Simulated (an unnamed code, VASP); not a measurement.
# Mo4Cl (Cl/Mo(100)): VASP beside the unnamed code, part 2 of 3

Aim: how closely do two programs agree when they are given the same cell, functional and k mesh? The structure shown is the end of the unnamed-code relaxation below.

VASP 6.6.1 and the unnamed code.

So far: The starting structure; the unnamed code: relaxation, PBE.

### Step 3. VASP: single point, PBE, pair 1

Level of this step: PBE, no spin polarisation; plane waves and PAW (Mo_sv, Cl) (VASP).

The same cell, functional, mesh and smearing now go to VASP, with its own data sets.

Lines of VASP's logs that name or quote its potential files are left out.

File INCAR:

```
SYSTEM = Mo4Cl
PREC = Accurate
ENCUT = 400
EDIFF = 1E-06
NELM = 120
ISMEAR = -1
SIGMA = 0.1
LREAL = .FALSE.
ALGO = Normal
GGA = PE
NBANDS = 39
LASPH = .TRUE.
LORBIT = 11
LWAVE = .FALSE.
LCHARG = .FALSE.
ISIF = 2
LDIPOL = .TRUE.
IDIPOL = 3
DIPOL = 0.5 0.5 0.506
LVHAR = .TRUE.
GGA_COMPAT = .FALSE.
NELMDL = -8
KPAR = 4
```

File POSCAR:

```
Mo4Cl
1.0
    3.1500000000      0.0000000000      0.0000000000
    0.0000000000      3.1500000000      0.0000000000
    0.0000000000      0.0000000000     24.0100287647
Mo Cl
4 1
Direct
    0.5000000000      0.5000000000      0.3748433660
    0.0000000000      0.0000000000      0.4404409551
    0.5000000000      0.5000000000      0.5059087108
    0.0000000000      0.0000000000      0.5694030716
    0.5000000000      0.5000000000      0.6406544721
```

File KPOINTS:

```
Automatic mesh
0
Gamma
12 12 1
0 0 0
```

The projector-augmented-wave data sets are Mo_sv and Cl (PBE family, release 64).

Started as:

```
> mpirun -np 4 vasp_std
```

Numbers of over 12 decimals in the logs are rounded to 6 here.

What it wrote:

```text
[banner, memory and clock lines left out]
running    4 mpi-ranks, on    1 nodes
 distrk:  each k-point on    1 cores,    4 groups
 distr:  one band on    1 cores,    1 groups

 POSCAR found type information on POSCAR MoCl
 POSCAR found :  2 types and       5 ions
 LDA part: xc-table for (Slater+PW92), standard interpolation
 POSCAR, INCAR and KPOINTS ok, starting setup
 FFT: planning ... GRIDC
 FFT: planning ... GRID_SOFT
 FFT: planning ... GRID
 WAVECAR not read
 entering main loop
       N       E                     dE             d eps       ncg     rms          rms(c)
DAV:   1     0.497588894007E+03    0.49759E+03   -0.35433E+04  3080   0.116E+03
DAV:   2    -0.233750763481E+02   -0.52096E+03   -0.50540E+03  2652   0.365E+02
DAV:   3    -0.465935158677E+02   -0.23218E+02   -0.21828E+02  2699   0.632E+01
DAV:   4    -0.475471816769E+02   -0.95367E+00   -0.93577E+00  2914   0.106E+01
DAV:   5    -0.475762082345E+02   -0.29027E-01   -0.28964E-01  2749   0.168E+00
DAV:   6    -0.475776375686E+02   -0.14293E-02   -0.14283E-02  3016   0.303E-01
DAV:   7    -0.475776633533E+02   -0.25785E-04   -0.25780E-04  2526   0.410E-02
DAV:   8    -0.475776647621E+02   -0.14088E-05   -0.14087E-05  2344   0.729E-03    0.255E+01
DAV:   9    -0.508894638847E+02   -0.33118E+01   -0.48685E+01  2729   0.325E+01    0.194E+01
DAV:  10    -0.721919232683E+02   -0.21302E+02   -0.20105E+02  3065   0.524E+01    0.314E+01
DAV:  11    -0.502594975649E+02    0.21932E+02   -0.10261E+02  2960   0.357E+01    0.186E+01
DAV:  12    -0.442893617878E+02    0.59701E+01   -0.28075E+01  3044   0.225E+01    0.723E+00
DAV:  13    -0.436886750560E+02    0.60069E+00   -0.62890E+00  2877   0.904E+00    0.440E+00
DAV:  14    -0.436169153040E+02    0.71760E-01   -0.85234E-01  2698   0.569E+00    0.369E+00
[...]
DAV:  26    -0.434531210185E+02   -0.83079E-05   -0.12257E-05  2190   0.176E-02    0.226E-02
DAV:  27    -0.434531360056E+02   -0.14987E-04   -0.98744E-06  2144   0.143E-02    0.121E-02
DAV:  28    -0.434531552470E+02   -0.19241E-04   -0.50447E-06  2148   0.102E-02    0.910E-03
DAV:  29    -0.434531641409E+02   -0.88939E-05   -0.12608E-06  1721   0.608E-03    0.781E-03
DAV:  30    -0.434531710115E+02   -0.68706E-05   -0.21842E-06  1877   0.720E-03    0.326E-03
DAV:  31    -0.434531722280E+02   -0.12164E-05   -0.46391E-07  1366   0.345E-03    0.185E-03
DAV:  32    -0.434531738372E+02   -0.16092E-05   -0.17388E-07  1197   0.257E-03    0.109E-03
DAV:  33    -0.434531746965E+02   -0.85937E-06   -0.11387E-07  1176   0.133E-03
   1 F= -.43453175E+02 E0= -.43366470E+02  d E =-.173410E+00
```

OUTCAR, selected parts (step 3):

```text
ion  position               nearest neighbor table
   1  0.500  0.500  0.375-   2 2.73   2 2.73   2 2.73   2 2.73   3 3.15
   2  0.000  0.000  0.440-   3 2.73   3 2.73   3 2.73   3 2.73   1 2.73   1 2.73   1 2.73   1 2.73
                             4 3.10
   3  0.500  0.500  0.506-   4 2.70   4 2.70   4 2.70   4 2.70   2 2.73   2 2.73   2 2.73   2 2.73
                             1 3.15
   4  0.000  0.000  0.569-   3 2.70   3 2.70   3 2.70   3 2.70   5 2.81   5 2.81   5 2.81   5 2.81
                             2 3.10
   5  0.500  0.500  0.641-   4 2.81   4 2.81   4 2.81   4 2.81

  LATTYP: Found a simple tetragonal cell.
 ALAT       =     3.1500000000
 C/A-ratio  =     7.6222313539

 Subroutine GETGRP returns: Found  8 space group operations
 (whereof  8 operations were pure point group operations)

The static configuration has the point symmetry C_4v.

 Found     28 irreducible k-points:

   k-points           NKPTS =     28   k-points in BZ     NKDIM =     28   number of bands    NBANDS=     39

   dimension x,y,z NGX =    24 NGY =   24 NGZ =  160
   dimension x,y,z NGXF=    48 NGYF=   48 NGZF=  320

   ENCUT  =  400.0 eV  29.40 Ry    5.42 a.u.   5.14  5.14 39.15*2*pi/ulx,y,z

   NELECT =      63.0000    total number of electrons

 k-points in reciprocal lattice and weights: Automatic mesh
   0.00000000  0.00000000  0.00000000       0.007
   0.08333333  0.00000000  0.00000000       0.028
   0.16666667  0.00000000  0.00000000       0.028
   0.25000000  0.00000000  0.00000000       0.028
   0.33333333  0.00000000  0.00000000       0.028
   0.41666667  0.00000000  0.00000000       0.028
   0.50000000  0.00000000  0.00000000       0.014
   0.08333333  0.08333333  0.00000000       0.028
   0.16666667  0.08333333  0.00000000       0.056
[...]
0.50000000  0.41666667  0.00000000       0.028
   0.50000000  0.50000000  0.00000000       0.007

 dipolmoment           0.000000      0.000000      0.086412 electrons x Angstroem

 average (electrostatic) potential at core
       1 -80.7197       2 -80.9524       3 -80.8573       4 -81.0499       5 -95.6036

 E-fermi :   0.6768

 k-point     1 :       0.0000    0.0000    0.0000
  band No.  band energies     occupation
    ...
     29      -0.3481      1.99993
     30      -0.0994      1.99915
     31       0.3398      1.93346
     32       0.3398      1.93346
     33       0.6193      1.27954
     34       1.1767      0.01340
     35       1.6461      0.00012
     36       1.7787      0.00003
     37       1.7787      0.00003
     38       2.7056      0.00000
    ...

 k-point     2 :       0.0833    0.0000    0.0000
  band No.  band energies     occupation
    ...
     29      -0.3347      1.99992
     30       0.0337      1.99678
     31       0.1804      1.98613
     32       0.4251      1.85060
     33       0.7372      0.70651
     34       1.0324      0.05547
     35       1.7288      0.00005
     36       1.8405      0.00002
     37       1.9730      0.00000
     38       2.6971      0.00000
    ...

 k-point     3 :       0.1667    0.0000    0.0000
  band No.  band energies     occupation
    ...
     29      -0.4500      1.99997
     30       0.0213      1.99716
     31       0.3513      1.92567
     32       0.4666      1.78214
     33       0.7517      0.64192
     34       0.9822      0.09001
     35       1.8467      0.00002
     36       2.0207      0.00000
     37       2.2849      0.00000
     38       2.6274      0.00000
    ...

  Total       -4.6911814     -4.6911814     -2.8930295      0.0000000      0.0000000      0.0000000
  in kB      -31.5485225    -31.5485225    -19.4558255      0.0000000      0.0000000      0.0000000
  external PRESSURE =     -27.5176235 kB  Pullay stress =       0.0000000 kB

  energy-cutoff  :      400.00
  volume of cell :      238.24
      direct lattice vectors                 reciprocal lattice vectors
     3.150000000  0.000000000  0.000000000     0.317460317  0.000000000  0.000000000
     0.000000000  3.150000000  0.000000000     0.000000000  0.317460317  0.000000000
     0.000000000  0.000000000 24.010028765     0.000000000  0.000000000  0.041649263

 POSITION                                       TOTAL-FORCE (eV/Angst)
 -----------------------------------------------------------------------------------
      1.57500      1.57500      9.00000         0.000000     -0.000000      1.644765
      0.00000      0.00000     10.57500         0.000000      0.000000     -1.680337
      1.57500      1.57500     12.14688         0.000000     -0.000000      0.005766
      0.00000      0.00000     13.67138         0.000000      0.000000      0.021108
      1.57500      1.57500     15.38213         0.000000      0.000000      0.008698
 -----------------------------------------------------------------------------------
    total drift:                                0.000000     -0.000000     -0.000340

  FREE ENERGIE OF THE ION-ELECTRON SYSTEM (eV)
  ---------------------------------------------------
  free  energy   TOTEN  =       -43.4531746965 eV

  energy  without entropy=      -43.2797649818  energy(sigma->0) =      -43.36646984

 vacuum level on the upper side and lower side of the slab         6.118         4.542

 total charge
# of ion       s       p       d       tot
------------------------------------------
    1        2.335   6.067   3.927  12.329
    2        2.382   6.192   3.899  12.473
    3        2.388   6.199   3.947  12.534
    4        2.295   6.114   3.912  12.322
    5        1.614   3.457   0.000   5.070
--------------------------------------------------
tot         11.014  28.029  15.686  54.728

[... 3 further parts left out ...]
```

This run has no spin polarisation, so a moment on Mo, if there is one, isn't seen. Its electron count is odd, so without a moment it is a metal by construction.

### Step 4. Side by side

Known differences besides the potentials themselves: the cutoff is 420 eV in the unnamed code and 400 eV in VASP. Total energies have different zeros and are not compared.

The two programs side by side:

```csv
quantity,unnamed code,VASP,difference
"work function, lower of the two faces (eV)",3.87,3.87,0.00
"work function, higher of the two faces (eV)",5.45,5.44,+0.01
```

Forces (eV/Å; atoms numbered as in POSCAR):

```csv
atom,"unnamed code x, y, z","VASP x, y, z"
Mo1,"0.000, 0.000, 1.673","0.000, 0.000, 1.645"
Mo2,"0.000, 0.000, -1.673","0.000, 0.000, -1.680"
Mo3,"0.000, 0.000, 0.001","0.000, 0.000, 0.006"
Mo4,"0.000, 0.000, -0.001","0.000, 0.000, 0.021"
Cl5,"0.000, 0.000, 0.000","0.000, 0.000, 0.009"
```

The forces differ by 9.7 meV/Å r.m.s., which is 1.6 % of the r.m.s. force of 0.607 eV/Å (both taken over all components). Where the cell holds vacuum, a pressure given here is an average over it and none of the material.

### Step 5. The unnamed code: relaxation, PBE

This run makes the geometry at which the two programs are then compared. This pair takes another composition, Mo8Cl, with 18 atoms.

The structure compared here is the end of the unnamed-code relaxation.

File input.yaml:

```yaml
crystal:
  lattice:
    - [6.3, 0.0, 0.0]
    - [0.0, 6.3, 0.0]
    - [0.0, 0.0, 24.0100287647]
  atoms:
    - { symbol: Mo, position: [0.25, 0.25, 0.374843366] }
    - { symbol: Mo, position: [0.0, 0.0, 0.4404409551] }
    - { symbol: Mo, position: [0.25, 0.25, 0.5088278717] }
    - { symbol: Mo, position: [0.0, 0.0, 0.5663815071] }
    - { symbol: Mo, position: [0.25, 0.75, 0.374843366] }
    - { symbol: Mo, position: [0.0, 0.5, 0.4404409551] }
    - { symbol: Mo, position: [0.25, 0.75, 0.5088278717] }
    - { symbol: Mo, position: [0.0, 0.5, 0.5663815071] }
    - { symbol: Mo, position: [0.75, 0.25, 0.374843366] }
    - { symbol: Mo, position: [0.5, 0.0, 0.4404409551] }
    - { symbol: Mo, position: [0.75, 0.25, 0.5088278717] }
    - { symbol: Mo, position: [0.5, 0.0, 0.5663815071] }
    - { symbol: Mo, position: [0.75, 0.75, 0.374843366] }
    - { symbol: Mo, position: [0.5, 0.5, 0.4404409551] }
    - { symbol: Mo, position: [0.75, 0.75, 0.5088278717] }
    - { symbol: Mo, position: [0.5, 0.5, 0.5663815071] }
    - { symbol: Cl, position: [0.25, 0.25, 0.625156634] }
    - { symbol: Cl, position: [0.75, 0.75, 0.625156634] }
kpoints:
  mp_grid: { grid: [6, 6, 1] }
hamiltonian:
  xc: pbe
scf:
  occupations: { method: fermi_dirac, width: 0.1 }
  convergence: { dr2_threshold: 1.0e-08 }
efield:
  axis: 3
  dipole_correction: true
  ramp_position: 0.97
  ramp_width: 0.06
relax:
  f_tol: 0.02
  max_steps: 60
  constraints: [{ sites: [0, 1, 4, 5, 8, 9, 12, 13] }]
output:
  dos: { projected: true, e_range: [-8, 4] }
  write_potential: true
  write_density: true
  volumetric_format: npy
  elf: true
```

Started as:

```
> dft run input.yaml --threads 4 --pin off --max-ram 16384MiB --backend cpu --events-out ev --progress --plain --runs-dir out
```

What it wrote:

```text
[...]
Crystal: 18 atoms, lattice volume = 952.958 Å³
Basis set: ecut = 420 eV, 18637 PW (Γ), exchange–correlation on 90×90×324 points (8 copies of the dense FFT grid, shifted against one another)
Bands: 143, of which v1, the nominal top of the filled ones, is band 119 counted from 1 (118 counted from 0)
Symmetry: 16 space group operations
[...]
k-points: 10 of 36
[...]
- { symbol: Mo, position: [0.250000, 0.750000, 0.374843] }
    - { symbol: Mo, position: [0.0, 0.500000, 0.4404409551] }
    - { symbol: Mo, position: [0.250000, 0.750000, 0.508301] }
    - { symbol: Mo, position: [9.75468168314491e-19, 0.500000, 0.567699] }
[...]
- { symbol: Mo, position: [0.750000, 0.750000, 0.374843] }
    - { symbol: Mo, position: [0.500000, 0.500000, 0.4404409551] }
    - { symbol: Mo, position: [0.750000, 0.750000, 0.506038] }
    - { symbol: Mo, position: [0.500000, 0.500000, 0.567699] }
    - { symbol: Cl, position: [0.250000, 0.250000, 0.638751] }
    - { symbol: Cl, position: [0.750000, 0.750000, 0.638751] }
```

The job ended after 3.9 min (4 threads of Arm Neoverse V1, shared host; peak memory 3.3 GiB).

### Step 6. VASP: single point, PBE, pair 2

The same cell, functional, mesh and smearing now go to VASP, with its own data sets.

INCAR, as its differences from that of step 3:

```diff
@@ -1,2 +1,2 @@
-SYSTEM = Mo4Cl
+SYSTEM = Mo8Cl
 PREC = Accurate
@@ -10,3 +10,3 @@
 GGA = PE
-NBANDS = 39
+NBANDS = 147
 LASPH = .TRUE.
@@ -18,3 +18,3 @@
 IDIPOL = 3
-DIPOL = 0.5 0.5 0.506
+DIPOL = 0.5 0.5 0.49
 LVHAR = .TRUE.
```

File POSCAR:

```
Mo8Cl
1.0
    6.3000000000      0.0000000000      0.0000000000
    0.0000000000      6.3000000000      0.0000000000
    0.0000000000      0.0000000000     24.0100287647
Mo Cl
16 2
Direct
    0.2500000000      0.2500000000      0.3748433660
    0.0000000000      0.0000000000      0.4404409551
    0.2500000000      0.2500000000      0.5060384649
    0.0000000000      0.0000000000      0.5676988920
    0.2500000000      0.7500000000      0.3748433660
    0.0000000000      0.5000000000      0.4404409551
    0.2500000000      0.7500000000      0.5083005333
    0.0000000000      0.5000000000      0.5676988920
    0.7500000000      0.2500000000      0.3748433660
    0.5000000000      0.0000000000      0.4404409551
    0.7500000000      0.2500000000      0.5083005333
    0.5000000000      0.0000000000      0.5676988920
    0.7500000000      0.7500000000      0.3748433660
    0.5000000000      0.5000000000      0.4404409551
    0.7500000000      0.7500000000      0.5060384649
    0.5000000000      0.5000000000      0.5676988920
    0.2500000000      0.2500000000      0.6387510023
    0.7500000000      0.7500000000      0.6387510023
```

File KPOINTS:

```
Automatic mesh
0
Gamma
6 6 1
0 0 0
```

Started as:

```
> mpirun -np 4 vasp_std
```

What it wrote:

```text
[banner, memory and clock lines left out]
running    4 mpi-ranks, on    1 nodes
[...]
|                                                                             |
|               ----> ADVICE to this user running VASP <----                  |
|                                                                             |
|     You have a (more or less) 'large supercell' and for larger cells it     |
|     might be more efficient to use real-space projection operators.         |
|     Therefore, try LREAL= Auto in the INCAR file.                           |
|     Mind: For very accurate calculation, you might also keep the            |
|     reciprocal projection scheme (i.e. LREAL=.FALSE.).                      |
|                                                                             |

 LDA part: xc-table for (Slater+PW92), standard interpolation
 POSCAR, INCAR and KPOINTS ok, starting setup
[...]
entering main loop
       N       E                     dE             d eps       ncg     rms          rms(c)
DAV:   1     0.188720104712E+04    0.18872E+04   -0.13561E+05  4252   0.116E+03
DAV:   2    -0.841608625407E+02   -0.19714E+04   -0.19092E+04  3536   0.365E+02
DAV:   3    -0.179329429427E+03   -0.95169E+02   -0.91017E+02  3640   0.625E+01
DAV:   4    -0.184092310535E+03   -0.47629E+01   -0.46257E+01  3952   0.102E+01
[...]
DAV:  33    -0.167878786387E+03   -0.31966E-05   -0.31359E-07  2168   0.877E-04    0.644E-04
DAV:  34    -0.167878787685E+03   -0.12973E-05   -0.10168E-07  1952   0.615E-04    0.254E-04
DAV:  35    -0.167878788540E+03   -0.85538E-06   -0.78236E-08  1944   0.415E-04
   1 F= -.16787879E+03 E0= -.16760084E+03  d E =-.555898E+00
```

Hardware: 4 MPI ranks of AMD EPYC 9R45 (Zen 5), shared host.

OUTCAR, selected parts (step 6):

```text
  Total      -23.5956759    -23.5956759    -11.6984384     -0.0000000      0.0000000      0.0000000
  in kB      -39.6706418    -39.6706418    -19.6682037     -0.0000000      0.0000000      0.0000000
  external PRESSURE =     -33.0031624 kB  Pullay stress =       0.0000000 kB

 POSITION                                       TOTAL-FORCE (eV/Angst)
 -----------------------------------------------------------------------------------
      1.57500      1.57500      9.00000        -0.000000      0.000000      1.680280
      0.00000      0.00000     10.57500         0.000000     -0.000000     -1.698944
      1.57500      1.57500     12.15000        -0.000000      0.000000     -0.005903
      0.00000      0.00000     13.63047        -0.000000      0.000000      0.030292
      1.57500      4.72500      9.00000        -0.000000     -0.000000      1.650135
      0.00000      3.15000     10.57500         0.000000      0.000000     -1.698944
      1.57500      4.72500     12.20431         0.000000      0.000000      0.000116
      0.00000      3.15000     13.63047        -0.000000      0.000000      0.030292
      4.72500      1.57500      9.00000         0.000000     -0.000000      1.650135
      3.15000      0.00000     10.57500         0.000000      0.000000     -1.698944
      4.72500      1.57500     12.20431         0.000000     -0.000000      0.000116
      3.15000      0.00000     13.63047        -0.000000      0.000000      0.030292
      4.72500      4.72500      9.00000        -0.000000      0.000000      1.680280
      3.15000      3.15000     10.57500         0.000000     -0.000000     -1.698944
[...]
-----------------------------------------------------------------------------------
    total drift:                                0.000000      0.000000      0.004109

  FREE ENERGIE OF THE ION-ELECTRON SYSTEM (eV)
  ---------------------------------------------------
  free  energy   TOTEN  =      -167.8787885401 eV

  energy  without entropy=     -167.3228905688  energy(sigma->0) =     -167.60083955

[... 3 further parts left out ...]
[key lines of the parts left out:]
E-fermi :   0.5993
```

This run has no spin polarisation, so a moment on Mo, if there is one, isn't seen.

### Step 7. Differences

Compared:

```csv
quantity,unnamed code,VASP,difference
"work function, lower of the two faces (eV)",3.87,3.87,0.00
"work function, higher of the two faces (eV)",4.63,4.62,+0.01
```

Forces on 9 of the 18 atoms, those with the largest forces and the largest differences (eV/Å; atoms numbered as in POSCAR):

```csv
atom,"unnamed code x, y, z","VASP x, y, z"
Mo1,"0.000, 0.000, 1.709","0.000, 0.000, 1.680"
Mo2,"0.000, 0.000, -1.694","0.000, 0.000, -1.699"
Mo5,"0.000, 0.000, 1.680","0.000, 0.000, 1.650"
Mo6,"0.000, 0.000, -1.694","0.000, 0.000, -1.699"
Mo9,"0.000, 0.000, 1.680","0.000, 0.000, 1.650"
Mo10,"0.000, 0.000, -1.694","0.000, 0.000, -1.699"
Mo12,"0.000, 0.000, 0.002","0.000, 0.000, 0.030"
Mo13,"0.000, 0.000, 1.709","0.000, 0.000, 1.680"
Mo14,"0.000, 0.000, -1.694","0.000, 0.000, -1.699"
```

The forces differ by 12 meV/Å r.m.s., which is 1.8 % of the r.m.s. force of 0.648 eV/Å (both taken over all components). Where the cell holds vacuum, a pressure given here is an average over it and none of the material.

### Step 8. The unnamed code: relaxation, PBE

This run makes the geometry at which the two programs are then compared. This pair takes another composition, Mo16Cl, with 17 atoms.

The structure compared here is the end of the unnamed-code relaxation.

input.yaml, as its differences from that of step 5:

```diff
@@ -23,3 +23,2 @@
     - { symbol: Cl, position: [0.25, 0.25, 0.625156634] }
-    - { symbol: Cl, position: [0.75, 0.75, 0.625156634] }
 kpoints:
```

Started as:

```
> dft run input.yaml --threads 4 --pin off --max-ram 16384MiB --backend cpu --events-out ev --progress --plain --runs-dir out
```

What it wrote:

```text
[...]
Crystal: 17 atoms, lattice volume = 952.958 Å³
Basis set: ecut = 420 eV, 18637 PW (Γ), exchange–correlation on 90×90×324 points (8 copies of the dense FFT grid, shifted against one another)
Bands: 139, of which v1, the nominal top of the filled ones, is band 116 counted from 1 (115 counted from 0)
Symmetry: 8 space group operations
[...]
k-points: 10 of 36
[...]
- { symbol: Mo, position: [0.018033, 0.018033, 0.567587] }
    - { symbol: Mo, position: [0.250000, 0.750000, 0.374843] }
    - { symbol: Mo, position: [0.0, 0.500000, 0.4404409551] }
    - { symbol: Mo, position: [0.250000, 0.750000, 0.508260] }
    - { symbol: Mo, position: [0.018033, 0.481967, 0.567587] }
[...]
- { symbol: Mo, position: [0.750000, 0.750000, 0.374843] }
    - { symbol: Mo, position: [0.500000, 0.500000, 0.4404409551] }
    - { symbol: Mo, position: [0.750000, 0.750000, 0.511018] }
    - { symbol: Mo, position: [0.481967, 0.481967, 0.567587] }
    - { symbol: Cl, position: [0.250000, 0.250000, 0.639751] }
```

It took 4.2 min on 4 threads of Arm Neoverse V1, shared host; peak memory 3.3 GiB.

(Part 2 of 3 ends here.)

[Lines on the potential files, build, host, timing and source positions are cut from VASP's logs without a mark.]

[Logs are printed without paths, hosts, clocks, repeated set-up lines and the standing remarks that a program may print on its own settings, such as how far it seeks lower states.]

[Hosts, paths, dates, database ids (printed as entryN), source tags and the programs' standing remarks are cut or masked in the printed files.]

[VASP runs that did not converge can be left out without a line of their own.]
